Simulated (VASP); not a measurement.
# LuTlTeSe (R3m) in VASP: a series of runs

The runs below take LuTlTeSe through single point, with PBE+D3(BJ).

All numbers are computed with VASP 6.6.1; they aren't measurements. Logs are shortened: lines on timing, memory, paths and dates and some standing lists are left out, and cuts for length are marked.

## (1) The cell of the first run

The structure is trigonal, space group R3m (No. 160). Conventional cell: a = 4.152 Å, b = 4.152 Å, c = 23.632 Å, α = 90.00°, β = 90.00°, γ = 120.00°. Within 3.8 Å of Lu (site symmetry 3m) lie 3 Te at 2.87 Å and 3 Se at 2.87 Å. Within 4.4 Å of Tl (site symmetry 3m) lie 3 Te at 3.37 Å and 3 Se at 3.37 Å and 6 Tl at 4.15 Å. Within 4.2 Å of Te (site symmetry 3m) lie 3 Lu at 2.87 Å and 3 Tl at 3.37 Å and 3 Se at 3.95 Å and 6 Te at 4.15 Å. Se (site symmetry 3m) has 3 Lu at 2.87 Å and 3 Tl at 3.37 Å and 3 Te at 3.95 Å and 6 Se at 4.15 Å within 4.2 Å.

## (2) Single point, PBE+D3(BJ)

Input file INCAR:

```
  ALGO = Normal
  EDIFF = 1E-6
  ENCUT = 520
  GGA = PE
  ISIF = 2
  ISMEAR = 0
  IVDW = 12
  LASPH = True
  LCHARG = True
  LELF = True
  LREAL = False
  LVHAR = True
  LWAVE = False
  NBANDS = 33
  NELM = 100
  PREC = Accurate
  SIGMA = 0.1
```

Input file KPOINTS:

```
k-points
0
Gamma
  6 6 6
```

Input file POSCAR:

```
LuTlTeSe
1.0
    2.0761600000      1.1986700000      7.8772500000
   -2.0761600000      1.1986700000      7.8772500000
    0.0000000000     -2.3973500000      7.8772500000
Lu Tl Te Se
1 1 1 1
Direct
    0.0000000000      0.0000000000      0.0000000000
    0.5000000000      0.5000000000      0.5000000000
    0.7331318400      0.7331318400      0.7331318400
    0.2668681600      0.2668681600      0.2668681600
```

Potentials or basis: VASP PAW PBE potentials, release 64 (Lu, Tl_d, Te, Se).

Launch:

```bash
cat potpaw_PBE.64/Lu/POTCAR potpaw_PBE.64/Tl_d/POTCAR potpaw_PBE.64/Te/POTCAR potpaw_PBE.64/Se/POTCAR > POTCAR
mpirun -np 1 vasp_std > vasp.out
```

OUTCAR:

```text
EDIFF = 1E-6
   ENCUT = 520
   GGA = PE
   ISIF = 2
   ISMEAR = 0
   IVDW = 12
   LASPH = True
   LREAL = False
   NELM = 100
   PREC = Accurate
 IVDW          = 12

 ion  position               nearest neighbor table
   1  0.000  0.000  0.000-   3 2.87   3 2.87   4 2.87   4 2.87   3 2.87   4 2.87
   2  0.500  0.500  0.500-   4 3.37   4 3.37   3 3.37   3 3.37   4 3.37   3 3.37
   3  0.733  0.733  0.733-   1 2.87   1 2.87   1 2.87   2 3.37   2 3.37   2 3.37
   4  0.267  0.267  0.267-   1 2.87   1 2.87   1 2.87   2 3.37   2 3.37   2 3.37

  LATTYP: Found a trigonal (rhomboedric) cell.
 ALAT       =     8.2339733833
 COS(alpha) =     0.8728449607

  Lattice vectors:

 A1 = (   2.0761600000,   1.1986700000,   7.8772500000)
 A2 = (  -2.0761600000,   1.1986700000,   7.8772500000)
 A3 = (   0.0000000000,  -2.3973500000,   7.8772500000)

Analysis of symmetry for initial positions (statically):
=====================================================================
 Subroutine PRICEL returns:
 Original cell was already a primitive cell.

 Routine SETGRP: Setting up the symmetry group for a
 trigonal (rhombohedral) supercell.

 Subroutine GETGRP returns: Found  6 space group operations
 (whereof  6 operations were pure point group operations)
 out of a pool of 12 trial point group operations.

The static configuration has the point symmetry C_3v.

Analysis of symmetry for dynamics (positions and initial velocities):
=====================================================================
 Subroutine PRICEL returns:
 Original cell was already a primitive cell.

 Routine SETGRP: Setting up the symmetry group for a
 trigonal (rhombohedral) supercell.

 Subroutine GETGRP returns: Found  6 space group operations
 (whereof  6 operations were pure point group operations)
 out of a pool of 12 trial point group operations.

The dynamic configuration has the point symmetry C_3v.

 Subroutine INISYM returns: Found  6 space group operations
 (whereof  6 operations are pure point group operations),
 and found     1 'primitive' translations

----------------------------------------------------------------------------------------

                                     Primitive cell

  volume of cell :     117.6217

  direct lattice vectors                    reciprocal lattice vectors
     2.076160000  1.198670000  7.877250000     0.240829223  0.139042608  0.042316011
    -2.076160000  1.198670000  7.877250000    -0.240829223  0.139042608  0.042316011
     0.000000000 -2.397350000  7.877250000     0.000000000 -0.278085216  0.042315834

  length of vectors
     8.233973383  8.233973383  8.233975625     0.281286698  0.281286698  0.281286362

  position of ions in fractional coordinates (direct lattice)
     0.000000000  0.000000000  0.000000000
     0.500000000  0.500000000  0.500000000
     0.733131840  0.733131840  0.733131840
     0.266868160  0.266868160  0.266868160

  ion indices of the primitive-cell ions
   primitive index   ion index
                 1           1
                 2           2
                 3           3
                 4           4

----------------------------------------------------------------------------------------

 KPOINTS: k-points

Automatic generation of k-mesh.
 Grid dimensions read from file:
 generate k-points for:    6    6    6

 Generating k-lattice:

  Cartesian coordinates                     Fractional coordinates (reciprocal lattice)
     0.040138204  0.023173768  0.007052668     0.166666667 -0.000000000  0.000000000
    -0.040138204  0.023173768  0.007052668    -0.000000000  0.166666667  0.000000000
     0.000000000 -0.046347536  0.007052639     0.000000000  0.000000000  0.166666667

  Length of vectors
     0.046881116  0.046881116  0.046881060

  Shift w.r.t. Gamma in fractional coordinates (k-lattice)
     0.000000000  0.000000000  0.000000000

 Subroutine IBZKPT returns following result:
 ===========================================

 Found     32 irreducible k-points:

 Following reciprocal coordinates:
            Coordinates               Weight
  0.000000  0.000000  0.000000      1.000000
  0.166667  0.000000 -0.000000      6.000000
  0.333333  0.000000  0.000000      6.000000
  0.500000  0.000000 -0.000000      3.000000
  0.166667  0.166667 -0.000000      6.000000
  0.333333  0.166667 -0.000000     12.000000
[... 16 lines left out ...]
  0.500000  0.500000  0.166667      6.000000
 -0.333333  0.500000  0.166667     12.000000
 [... further k-points ...]
   k-points           NKPTS =     32   k-points in BZ     NKDIM =     32   number of bands    NBANDS=     33
   number of dos      NEDOS =    301   number of ions     NIONS =      4
   total plane-waves  NPLWV = 262144
   dimension x,y,z NGX =    64 NGY =   64 NGZ =   64
   dimension x,y,z NGXF=   128 NGYF=  128 NGZF=  128
   ions per type =               1   1   1   1
   NGX,Y,Z   is equivalent  to a cutoff of  12.92, 12.92, 12.92 a.u.
   NGXF,Y,Z  is equivalent  to a cutoff of  25.84, 25.84, 25.84 a.u.
 SYSTEM =  unknown system
   PREC   = accura    normal or accurate (medium, high low for compatibility)
   ISTART =      0    job   : 0-new  1-cont  2-samecut
   ICHARG =      2    charge: 1-file 2-atom 10-const
   ISPIN  =      1    spin polarized calculation?
   LNONCOLLINEAR =      F non collinear calculations
   LSORBIT =      F    spin-orbit coupling
   LASPH  =      T    aspherical Exc in radial PAW
   ENCUT  =  520.0 eV  38.22 Ry    6.18 a.u.  15.31 15.31 15.31*2*pi/ulx,y,z
   NELM   =    100;   NELMIN=  2; NELMDL= -5     # of ELM steps
   EDIFF  = 0.1E-05   stopping-criterion for ELM
   LREAL  =      F    real-space projection
   EDIFFG = 0.1E-04   stopping-criterion for IOM
   NSW    =      0    number of steps for IOM
   IBRION =     -1    ionic relax: 0-MD 1-quasi-New 2-CG
   NFREE  =      0    steps in history (QN), initial steepest desc. (CG)
   ISIF   =      2    stress and relaxation
   ISYM   =      2    0-nonsym 1-usesym 2-fastsym
   POTIM  = 0.5000    time-step for ionic-motion
   TEBEG  =    0.0;   TEEND  =   0.0 temperature during run
   PSTRESS=    0.0 pullay stress
   NELECT =      50.0000    total number of electrons
   NUPDOWN=      -1.0000    fix difference up-down
   EMIN   =  10.00;   EMAX   =-10.00  energy-range for DOS
   EFERMI =   0.00;   METHOD = LEGACY
   ISMEAR =     0;   SIGMA  =   0.10  broadening in eV -4-tet -1-fermi 0-gaus
   EFERMI_NEDOS =   21; number of points for ismear=-14 and -15
   IALGO  =     38    algorithm
   IMIX   =      4    mixing-type and parameters
     AMIX     =   0.40;   BMIX     =  1.00
     AMIX_MAG =   1.60;   BMIX_MAG =  1.00
  volume/ion in A,a.u.               =      29.41       198.44
  Fermi-wavevector in a.u.,A,eV,Ry     =   1.230937  2.326133 20.615611  1.515205
  Thomas-Fermi vector in A             =   2.365766
   LORBIT       =      0    0 simple, 1 ext, 2 COOP (PROOUT), +10 PAW based schemes
   GGA     = PE    functional components
   LHFCALC =     F    Hartree Fock is set to
   AEXX    =    0.0000 exact exchange contribution
   IVDW    =    12    specifies the selected vdW correction
   LEPSILON=     F    determine dielectric tensor
   LRPA    =     F    only Hartree local field effects (RPA)
 non-spin polarized calculation
 Gauss-broadening in eV      SIGMA  =   0.10
  energy-cutoff  :      520.00
  volume of cell :      117.62
 maximum number of plane-waves:      3209
 NGX is ok and might be reduce to    64
   NGX = 31   NGY = 31   NGZ = 31

 number of electron      49.9999996 magnetization

 Free energy of the ion-electron system (eV)
  ---------------------------------------------------
  ext. energy  EPLUGINS =         0.00000000
  ---------------------------------------------------
  free energy    TOTEN  =       -17.70742031 eV

  energy without entropy =      -17.70742031  energy(sigma->0) =      -17.70742031

 E-fermi :   5.1606     XC(G=0):  -9.5977

 val. band max:        4.8100257471   @ k =   0.5000   0.5000   0.5000
 cond. band min:       5.5391622028   @ k =  -0.3333  -0.3333   0.1667
 fundamental gap:      0.7291364557
 Fermi energy:         5.1605634471

 k-point     1 :       0.0000    0.0000    0.0000
  band No.  band energies     occupation
      1     -51.9205      2.00000
      2     -22.6446      2.00000
      3     -22.5870      2.00000
      4     -22.5869      2.00000
      5      -8.3151      2.00000
      6      -6.9611      2.00000
[... 25 lines left out ...]
     32       9.5244      0.00000
     33       9.5244      0.00000

 k-point     2 :       0.1667    0.0000   -0.0000
  band No.  band energies     occupation
      1     -51.9201      2.00000
      2     -22.6401      2.00000
      3     -22.6070      2.00000
      4     -22.5912      2.00000
      5      -8.1641      2.00000
      6      -7.0372      2.00000
[... 25 lines left out ...]
     32      10.1001      0.00000
     33      10.3185      0.00000

 k-point     3 :       0.3333    0.0000    0.0000
  band No.  band energies     occupation
      1     -51.9194      2.00000
      2     -22.6482      2.00000
      3     -22.6296      2.00000
      4     -22.5999      2.00000
      5      -7.9000      2.00000
      6      -7.0195      2.00000
[... 25 lines left out ...]
     32       9.4736      0.00000
     33      10.0748      0.00000

 k-point     4 :       0.5000    0.0000   -0.0000
  band No.  band energies     occupation
      1     -51.9190      2.00000
      2     -22.6677      2.00000
      3     -22.6253      2.00000
      4     -22.6042      2.00000
      5      -7.7954      2.00000
      6      -6.9815      2.00000
[... 673 lines left out ...]
     32       9.9541      0.00000
     33      10.3152      0.00000

 k-point    23 :       0.5000    0.5000    0.1667
  band No.  band energies     occupation
      1     -51.9194      2.00000
      2     -22.6482      2.00000
      3     -22.6296      2.00000
      4     -22.5999      2.00000
      5      -7.9001      2.00000
      6      -6.9873      2.00000
[... 25 lines left out ...]
     32       9.8307      0.00000
     33      10.1234      0.00000

 k-point    24 :      -0.3333    0.5000    0.1667
  band No.  band energies     occupation
      1     -51.9190      2.00000
      2     -22.6569      2.00000
      3     -22.6257      2.00000
      4     -22.6147      2.00000
      5      -7.8018      2.00000
      6      -6.9813      2.00000
[... 25 lines left out ...]
     32      10.4198      0.00000
     33      10.8879      0.00000

 [... further k-points ...]

------------------------ aborting loop because EDIFF is reached ----------------------------------------

 Edisp (eV)   -1.47637

 E8    (eV) :    -0.7118

  FORCE on cell =-STRESS in cart. coord.  units (eV):
  Direction    XX          YY          ZZ          XY          YZ          ZX
  --------------------------------------------------------------------------------------
  -------------------------------------------------------------------------------------
  Total       1.66905     1.66906     1.61286     0.00000    -0.00000     0.00000
  in kB      22.73490    22.73497    21.96951     0.00000    -0.00001     0.00000
  external pressure =       22.48 kB  Pullay stress =        0.00 kB

 VOLUME and BASIS-vectors are now :
 -----------------------------------------------------------------------------
  energy-cutoff  :      520.00
  volume of cell :      117.62
      direct lattice vectors                 reciprocal lattice vectors
     2.076160000  1.198670000  7.877250000     0.240829223  0.139042608  0.042316011
    -2.076160000  1.198670000  7.877250000    -0.240829223  0.139042608  0.042316011
     0.000000000 -2.397350000  7.877250000     0.000000000 -0.278085216  0.042315834

 POSITION                                       TOTAL-FORCE (eV/Angst)
 -----------------------------------------------------------------------------------
      0.00000      0.00000      0.00000         0.000000      0.000001     -1.855930
      0.00000     -0.00001     11.81588         0.000000     -0.000000      0.402406
      0.00000     -0.00001     17.32519         0.000000     -0.000001      1.402078
      0.00000     -0.00000      6.30656         0.000000     -0.000000      0.051447
 -----------------------------------------------------------------------------------
    total drift:                                0.000000     -0.000054      0.000728

  FREE ENERGIE OF THE ION-ELECTRON SYSTEM (eV)
  ---------------------------------------------------
  free  energy   TOTEN  =       -19.1837887098 eV

  energy  without entropy=      -19.1837887073  energy(sigma->0) =      -19.18378871
```

Run time: 6.4 min. Hardware: 1 thread of AMD EPYC 7R13 (Zen 3), shared host; peak memory 0.6 GiB.

What came out:

```
Free energy                : -19.1838 eV
Pressure                   : 2.2 GPa
Largest force              : 1.856 eV/Å
Band gap on the k mesh     : 0.73 eV (least direct gap 1.81 eV)
Dispersion energy per atom : -0.369 eV
```

Forces on the atoms (eV/Å):
```
Lu   0.000  0.000 -1.856
Tl   0.000  0.000  0.402
Te   0.000  0.000  1.402
Se   0.000  0.000  0.051
```

Stress tensor (GPa, compression positive):
```
2.27 0.00 0.00
0.00 2.27 0.00
0.00 0.00 2.20
```

Levels at points of the mesh, in eV from the valence-band top:
| k point | band 21 | band 22 | band 23 | band 24 | band 25 | band 26 | band 27 | band 28 | band 29 | band 30 |
| --- | --- | --- | --- | --- | --- | --- | --- | --- | --- | --- |
| (0.00, 0.00, 0.00) | -2.70 | -2.70 | -2.15 | -0.97 | -0.97 | 1.84 | 1.84 | 1.99 | 3.02 | 4.30 |
| (0.50, 0.00, 0.00) | -3.61 | -3.36 | -2.73 | -1.96 | -1.34 | 0.76 | 1.43 | 2.01 | 2.86 | 3.53 |
| (0.50, 0.50, 0.00) | -3.76 | -2.81 | -2.57 | -2.55 | -2.20 | 0.75 | 0.86 | 3.18 | 3.24 | 3.38 |
| (0.50, 0.50, 0.50) | -2.73 | -2.73 | -0.89 | -0.89 | 0.00 | 1.81 | 1.82 | 1.82 | 2.50 | 3.70 |

Caveat: spin-orbit coupling is left out, which moves the levels of the heavy elements; forces of over 1 eV/Å act on the atoms, so gaps and moduli don't describe the material at rest. A k mesh can miss the band edges.

(Continued in part 2 of 2.)
